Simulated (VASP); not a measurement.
OSZICAR of a VASP run on Pd (space group P6_3/mmc):

OSZICAR:
```
       N       E                     dE             d eps       ncg     rms          rms(c)
DAV:   1     0.171993051797E+03    0.17199E+03   -0.14728E+04  1584   0.103E+03
DAV:   2    -0.235809148840E+02   -0.19557E+03   -0.19016E+03  1832   0.275E+02
DAV:   3    -0.271710623483E+02   -0.35901E+01   -0.35554E+01  1648   0.434E+01
DAV:   4    -0.271999771106E+02   -0.28915E-01   -0.28904E-01  1640   0.368E+00
DAV:   5    -0.272004727061E+02   -0.49560E-03   -0.49559E-03  1736   0.511E-01    0.163E+01
DAV:   6    -0.259276329913E+02    0.12728E+01   -0.46148E+00  1552   0.172E+01    0.781E+00
DAV:   7    -0.258709133129E+02    0.56720E-01   -0.43862E-02  1624   0.136E+00    0.346E+00
DAV:   8    -0.258921099430E+02   -0.21197E-01   -0.23991E-01  1584   0.400E+00    0.204E+00
DAV:   9    -0.258564020243E+02    0.35708E-01   -0.14275E-01  1576   0.352E+00    0.137E-01
DAV:  10    -0.258566473033E+02   -0.24528E-03   -0.23777E-03  1576   0.351E-01    0.607E-02
DAV:  11    -0.258566397640E+02    0.75393E-05   -0.12839E-04  1616   0.101E-01    0.256E-02
DAV:  12    -0.258566420042E+02   -0.22402E-05   -0.12767E-05  1640   0.294E-02    0.909E-03
DAV:  13    -0.258566414546E+02    0.54967E-06   -0.35462E-06   816   0.147E-02
   1 F= -.25856641E+02 E0= -.25849759E+02  d E =-.137640E-01
```

**Question.** Which electronic solver shows in the log?

**Answer.** It is blocked Davidson (ALGO = Normal, or the opening steps of other solvers). The INCAR had ALGO = Normal.

**Question.** Can the final energy be trusted as converged?

**Answer.** The run converged. It stopped with EDIFF = 1E-6, NELM = 100 (LDA (Ceperley-Alder, Perdew-Zunger), plane waves, VASP's LDA PAW potentials (set 64)).

The structure was generated: Pd was put into an ordered model structure, which need not be its known phase. The cell was not relaxed at this level. VASP warned that the highest band is occupied, so more bands are needed.
